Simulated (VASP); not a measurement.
# Si2MoN4 in VASP: relaxation of the atoms with PBE+D3(BJ)

Aim: the relaxation of the atoms of Si2MoN4 with PBE+D3(BJ).

Everything below comes from runs of VASP 6.6.1. Logs are shortened: lines on timing, memory, paths and dates and some standing lists are left out, and cuts for length are marked.

## 1. Starting point

The cell holds a slab with vacuum, 7 atoms: a = 2.878 Å, b = 2.878 Å, c = 28.599 Å, α = 90.00°, β = 90.00°, γ = 120.00°.

The cell was built by a generator and needn't be a form met in nature.

## 2. Relaxation of the atoms, PBE+D3(BJ)

Contents of INCAR:

```
SYSTEM = Si2MoN4
PREC     = Accurate       ! precision mode
ENCUT    = 520            ! plane-wave cutoff, eV
EDIFF    = 1E-6           ! SCF threshold, eV
ISMEAR   = 0              ! smearing method
SIGMA    = 0.04           ! smearing width, eV
LREAL    = .False.        ! projectors in reciprocal space
LASPH    = .True.         ! aspherical terms in the spheres
NELM     = 120            ! most SCF steps
ALGO     = Normal         ! electronic algorithm
ISIF     = 2              ! what is computed and relaxed
LWAVE    = .False.        ! write WAVECAR
LCHARG   = .False.        ! write CHGCAR
LDIPOL   = .True.       
IDIPOL   = 3            
DIPOL    = 0.5 0.5 0.500
GGA      = PE             ! functional
IVDW     = 12             ! dispersion correction
IBRION   = 2              ! ionic algorithm
NSW      = 90             ! ionic steps
EDIFFG   = -0.02          ! ionic threshold
KPAR     = 2
```

Contents of KPOINTS:

```
regular mesh
0
Gamma
  15 15 1
  0 0 0
```

Contents of POSCAR:

```
Si2MoN4
1.0
    2.8778255700      0.0000000000      0.0000000000
   -1.4389128400      2.4922700900      0.0000000000
    0.0000000000      0.0000000000     28.5994853900
N Si Mo
4 2 1
Direct
    0.3333330000      0.6666670000      0.3776201800
    1.0000000000      0.0000000000      0.4562929200
    1.0000000000      0.0000000000      0.5437070800
    0.3333330000      0.6666670000      0.6223798200
    1.0000000000      0.0000000000      0.3951030100
    1.0000000000      0.0000000000      0.6048969900
    0.6666660000      0.3333340000      0.5000000000
```

Potentials or basis: VASP PAW PBE potentials, release 64 (N, Si, Mo_sv).

Started as:

```
$ cat potpaw_PBE.64/N/POTCAR potpaw_PBE.64/Si/POTCAR potpaw_PBE.64/Mo_sv/POTCAR > POTCAR
$ mpirun -np 2 vasp_std > vasp.out
```

OUTCAR:

```text
SYSTEM = Si2MoN4
   PREC = Accurate
   ENCUT = 520
   EDIFF = 1E-6
   ISMEAR = 0
   LREAL = .False.
   LASPH = .True.
   NELM = 120
   ISIF = 2
   GGA = PE
   IVDW = 12
   IBRION = 2
   NSW = 90
   EDIFFG = -0.02
 IVDW          = 12

 ion  position               nearest neighbor table
   1  0.333  0.667  0.378-   5 1.74   5 1.74   5 1.74
   2  0.000  0.000  0.456-   5 1.75   7 2.08   7 2.08   7 2.08
   3  0.000  0.000  0.544-   6 1.75   7 2.08   7 2.08   7 2.08
   4  0.333  0.667  0.622-   6 1.74   6 1.74   6 1.74
   5  0.000  0.000  0.395-   1 1.74   1 1.74   1 1.74   2 1.75
   6  0.000  0.000  0.605-   4 1.74   4 1.74   4 1.74   3 1.75
   7  0.667  0.333  0.500-   2 2.08   3 2.08   2 2.08   3 2.08   2 2.08   3 2.08

  LATTYP: Found a hexagonal cell.
 ALAT       =     2.8778255700
 C/A-ratio  =     9.9378800745

  Lattice vectors:

 A1 = (   2.8778255700,   0.0000000000,   0.0000000000)
 A2 = (  -1.4389128400,   2.4922700900,   0.0000000000)
 A3 = (   0.0000000000,   0.0000000000,  28.5994853900)

Analysis of symmetry for initial positions (statically):
=====================================================================
 Subroutine PRICEL returns:
 Original cell was already a primitive cell.

 Routine SETGRP: Setting up the symmetry group for a
 hexagonal supercell.

 Subroutine GETGRP returns: Found 12 space group operations
 (whereof 12 operations were pure point group operations)
 out of a pool of 24 trial point group operations.

The static configuration has the point symmetry D_3h.

Analysis of symmetry for dynamics (positions and initial velocities):
=====================================================================
 Subroutine PRICEL returns:
 Original cell was already a primitive cell.

 Routine SETGRP: Setting up the symmetry group for a
 hexagonal supercell.

 Subroutine GETGRP returns: Found 12 space group operations
 (whereof 12 operations were pure point group operations)
 out of a pool of 24 trial point group operations.

The dynamic configuration has the point symmetry D_3h.

 Subroutine INISYM returns: Found 12 space group operations
 (whereof 12 operations are pure point group operations),
 and found     1 'primitive' translations

----------------------------------------------------------------------------------------

                                     Primitive cell

  volume of cell :     205.1246

  direct lattice vectors                    reciprocal lattice vectors
     2.877825570  0.000000000  0.000000000     0.347484577  0.200620318  0.000000000
    -1.438912840  2.492270090  0.000000000     0.000000000  0.401240622  0.000000000
     0.000000000  0.000000000 28.599485390     0.000000000  0.000000000  0.034965664

  length of vectors
     2.877825570  2.877825631 28.599485390     0.401240630  0.401240622  0.034965664

  position of ions in fractional coordinates (direct lattice)
     0.333333000  0.666667000  0.377620180
     0.000000000  0.000000000  0.456292920
     0.000000000  0.000000000  0.543707080
     0.333333000  0.666667000  0.622379820
     0.000000000  0.000000000  0.395103010
     0.000000000  0.000000000  0.604896990
     0.666666000  0.333334000  0.500000000

  ion indices of the primitive-cell ions
   primitive index   ion index
                 1           1
                 2           2
                 3           3
                 4           4
                 5           5
                 6           6
                 7           7

----------------------------------------------------------------------------------------

 KPOINTS: regular mesh

Automatic generation of k-mesh.
 Grid dimensions read from file:
 generate k-points for:   15   15    1

 Generating k-lattice:

  Cartesian coordinates                     Fractional coordinates (reciprocal lattice)
     0.023165638  0.013374688  0.000000000     0.066666667  0.000000000  0.000000000
     0.000000000  0.026749375  0.000000000     0.000000000  0.066666667  0.000000000
     0.000000000  0.000000000  0.034965664     0.000000000  0.000000000  1.000000000

  Length of vectors
     0.026749375  0.026749375  0.034965664

  Shift w.r.t. Gamma in fractional coordinates (k-lattice)
     0.000000000  0.000000000  0.000000000

 Subroutine IBZKPT returns following result:
 ===========================================

 Found     27 irreducible k-points:

 Following reciprocal coordinates:
            Coordinates               Weight
  0.000000  0.000000  0.000000      1.000000
  0.066667 -0.000000  0.000000      6.000000
  0.133333  0.000000  0.000000      6.000000
  0.200000 -0.000000  0.000000      6.000000
  0.266667  0.000000  0.000000      6.000000
  0.333333 -0.000000  0.000000      6.000000
[... 16 lines left out ...]
  0.333333  0.200000  0.000000     12.000000
  0.400000  0.200000  0.000000      6.000000
 [... further k-points ...]
   k-points           NKPTS =     27   k-points in BZ     NKDIM =     27   number of bands    NBANDS=     25
   number of dos      NEDOS =    301   number of ions     NIONS =      7
   total plane-waves  NPLWV = 124416
   dimension x,y,z NGX =    24 NGY =   24 NGZ =  216
   dimension x,y,z NGXF=    48 NGYF=   48 NGZF=  432
   ions per type =               4   2   1
   NGX,Y,Z   is equivalent  to a cutoff of  13.86, 13.86, 12.56 a.u.
   NGXF,Y,Z  is equivalent  to a cutoff of  27.73, 27.73, 25.11 a.u.
 SYSTEM =  Si2MoN4
   PREC   = accura    normal or accurate (medium, high low for compatibility)
   ISTART =      0    job   : 0-new  1-cont  2-samecut
   ICHARG =      2    charge: 1-file 2-atom 10-const
   ISPIN  =      1    spin polarized calculation?
   LNONCOLLINEAR =      F non collinear calculations
   LSORBIT =      F    spin-orbit coupling
   LASPH  =      T    aspherical Exc in radial PAW
   ENCUT  =  520.0 eV  38.22 Ry    6.18 a.u.   5.35  5.35 53.18*2*pi/ulx,y,z
   NELM   =    120;   NELMIN=  2; NELMDL= -5     # of ELM steps
   EDIFF  = 0.1E-05   stopping-criterion for ELM
   LREAL  =      F    real-space projection
   EDIFFG = -.2E-01   stopping-criterion for IOM
   NSW    =     90    number of steps for IOM
   IBRION =      2    ionic relax: 0-MD 1-quasi-New 2-CG
   NFREE  =      1    steps in history (QN), initial steepest desc. (CG)
   ISIF   =      2    stress and relaxation
   ISYM   =      2    0-nonsym 1-usesym 2-fastsym
   POTIM  = 0.5000    time-step for ionic-motion
   TEBEG  =    0.0;   TEEND  =   0.0 temperature during run
   PSTRESS=    0.0 pullay stress
   NELECT =      42.0000    total number of electrons
   NUPDOWN=      -1.0000    fix difference up-down
   EMIN   =  10.00;   EMAX   =-10.00  energy-range for DOS
   EFERMI =   0.00;   METHOD = LEGACY
   ISMEAR =     0;   SIGMA  =   0.04  broadening in eV -4-tet -1-fermi 0-gaus
   EFERMI_NEDOS =   21; number of points for ismear=-14 and -15
   IALGO  =     38    algorithm
   IMIX   =      4    mixing-type and parameters
     AMIX     =   0.40;   BMIX     =  1.00
     AMIX_MAG =   1.60;   BMIX_MAG =  1.00
  volume/ion in A,a.u.               =      29.30       197.75
  Fermi-wavevector in a.u.,A,eV,Ry     =   0.964907  1.823409 12.667636  0.931045
  Thomas-Fermi vector in A             =   2.094578
   LORBIT       =      0    0 simple, 1 ext, 2 COOP (PROOUT), +10 PAW based schemes
   GGA     = PE    functional components
   LHFCALC =     F    Hartree Fock is set to
   AEXX    =    0.0000 exact exchange contribution
   IVDW    =    12    specifies the selected vdW correction
   LEPSILON=     F    determine dielectric tensor
   LRPA    =     F    only Hartree local field effects (RPA)
 conjugate gradient relaxation of ions
 non-spin polarized calculation
 Gauss-broadening in eV      SIGMA  =   0.04
  energy-cutoff  :      520.00
  volume of cell :      205.12
 maximum number of plane-waves:      5591
 NGX is ok and might be reduce to    24
   NGX = 11   NGY = 11   NGZ =107

--------------------------------------- Ionic step        1  -------------------------------------------

 number of electron      41.9999994 magnetization

 Free energy of the ion-electron system (eV)
  ---------------------------------------------------
  ext. energy  EPLUGINS =         0.00000000
  ---------------------------------------------------
  free energy    TOTEN  =       -61.68669888 eV

  energy without entropy =      -61.68669888  energy(sigma->0) =      -61.68669888

------------------------ aborting loop because EDIFF is reached ----------------------------------------

 Edisp (eV)   -1.86740

 E8    (eV) :    -0.7354

  FORCE on cell =-STRESS in cart. coord.  units (eV):
  Direction    XX          YY          ZZ          XY          YZ          ZX
  --------------------------------------------------------------------------------------
  -------------------------------------------------------------------------------------
  Total       2.15613     2.15613    -0.89164    -0.00000    -0.00000     0.00000
  in kB      16.84099    16.84099    -6.96435    -0.00000    -0.00000     0.00000
  external pressure =        8.91 kB  Pullay stress =        0.00 kB
[... 22 lines left out ...]
  FREE ENERGIE OF THE ION-ELECTRON SYSTEM (eV)
  ---------------------------------------------------
  free  energy   TOTEN  =       -63.5540968862 eV

  energy  without entropy=      -63.5540968862  energy(sigma->0) =      -63.55409689

 dipolmoment           0.000000      0.000000      0.000000 electrons x Angstroem

--------------------------------------- Ionic step        2  -------------------------------------------

 number of electron      41.9999993 magnetization

------------------------ aborting loop because EDIFF is reached ----------------------------------------

 Edisp (eV)   -1.87198

 E8    (eV) :    -0.7376
[... 124 lines left out ...]
  energy  without entropy=      -63.5615001756  energy(sigma->0) =      -63.56150018

--------------------------------------- Ionic step        5  -------------------------------------------

 number of electron      41.9999994 magnetization

 dipolmoment           0.000000      0.000000     -0.000000 electrons x Angstroem

 Free energy of the ion-electron system (eV)
  ---------------------------------------------------
  ext. energy  EPLUGINS =         0.00000000
  ---------------------------------------------------
  free energy    TOTEN  =       -61.69237399 eV

  energy without entropy =      -61.69237399  energy(sigma->0) =      -61.69237399

 E-fermi :  -0.2707     XC(G=0):  -4.3916

 val. band max:       -0.5387582088   @ k =   0.0000   0.0000   0.0000
 cond. band min:       1.3986420002   @ k =   0.3333   0.3333   0.0000
 fundamental gap:      1.9374002089
 Fermi energy:        -0.2706554392

 k-point     1 :       0.0000    0.0000    0.0000
  band No.  band energies     occupation
      1     -61.8350      2.00000
      2     -35.9709      2.00000
      3     -35.5122      2.00000
      4     -35.5122      2.00000
      5     -19.3982      2.00000
      6     -19.3002      2.00000
[... 661 lines left out ...]
     24       3.5911      0.00000
     25       4.2303      0.00000

 [... further k-points ...]

------------------------ aborting loop because EDIFF is reached ----------------------------------------

 vacuum level on the upper side and lower side of the slab       (xc-potential included)        -0.137        -0.137

 Edisp (eV)   -1.86928

 E8    (eV) :    -0.7363

  FORCE on cell =-STRESS in cart. coord.  units (eV):
  Direction    XX          YY          ZZ          XY          YZ          ZX
  --------------------------------------------------------------------------------------
  -------------------------------------------------------------------------------------
  Total       1.77205     1.77205    -0.18815    -0.00000     0.00000     0.00000
  in kB      13.84101    13.84101    -1.46959    -0.00000     0.00000     0.00000
  external pressure =        8.74 kB  Pullay stress =        0.00 kB
[... 22 lines left out ...]
  FREE ENERGIE OF THE ION-ELECTRON SYSTEM (eV)
  ---------------------------------------------------
  free  energy   TOTEN  =       -63.5616588608 eV

  energy  without entropy=      -63.5616588608  energy(sigma->0) =      -63.56165886

 reached required accuracy - stopping structural energy minimisation

 vacuum level on the upper side and lower side of the slab         4.802         4.802
```

Run time: 5.7 min. Hardware: 2 MPI ranks of Intel Xeon Platinum 8488C (Sapphire Rapids), shared host; peak memory 0.45 GiB.

What came out:

| Quantity | Value |
| --- | --- |
| Free energy | -63.5617 eV |
| Energy gained by relaxing | 1.1 meV/atom |
| Ionic steps | 5 |
| Largest force after relaxing | 0.010 eV/Å |
| Band gap on the k mesh | 1.94 eV, indirect (least direct gap 2.19 eV) |
| Dispersion energy per atom | -0.267 eV |

Forces in eV/Å, atoms in the order of the input:
```
N    0.000  0.000  0.010
N    0.000  0.000  0.003
N    0.000  0.000 -0.003
N    0.000  0.000 -0.010
Si   0.000  0.000  0.007
Si   0.000  0.000 -0.007
Mo   0.000  0.000  0.000
```

The path:
| step | energy change (eV) | largest force (eV/Å) | pressure (GPa) |
| --- | --- | --- | --- |
| 1 | 0.0000 | 0.5399 | 0.89 |
| 2 | 0.0199 | 1.0156 | 0.88 |
| 3 | -0.0068 | 0.1479 | 0.87 |
| 4 | -0.0074 | 0.0638 | 0.88 |
| 5 | -0.0076 | 0.0098 | 0.87 |

Final structure:
```cif
data_structure
_symmetry_space_group_name_H-M 'P 1'
_symmetry_Int_Tables_number 1
_cell_length_a 2.8778
_cell_length_b 2.8778
_cell_length_c 28.5995
_cell_angle_alpha 90.000
_cell_angle_beta 90.000
_cell_angle_gamma 120.000
_cell_volume 205.12
loop_
_atom_site_label
_atom_site_type_symbol
_atom_site_fract_x
_atom_site_fract_y
_atom_site_fract_z
_atom_site_occupancy
N1 N 0.33333 0.66667 0.37739 1
N2 N 0.00000 0.00000 0.45630 1
N3 N 0.00000 0.00000 0.54370 1
N4 N 0.33333 0.66667 0.62261 1
Si1 Si 0.00000 0.00000 0.39548 1
Si2 Si 0.00000 0.00000 0.60452 1
Mo1 Mo 0.66667 0.33333 0.50000 1
```

Levels at points of the mesh, in eV from the valence-band top:
```tsv
k point	band 18	band 19	band 20	band 21	band 22	band 23	band 24	band 25
(0.00, 0.00, 0.00)	-2.47	-2.47	-2.33	0.00	2.88	2.88	3.26	3.26
```

PBE gaps usually lie below the measured ones, often by a third to a half.
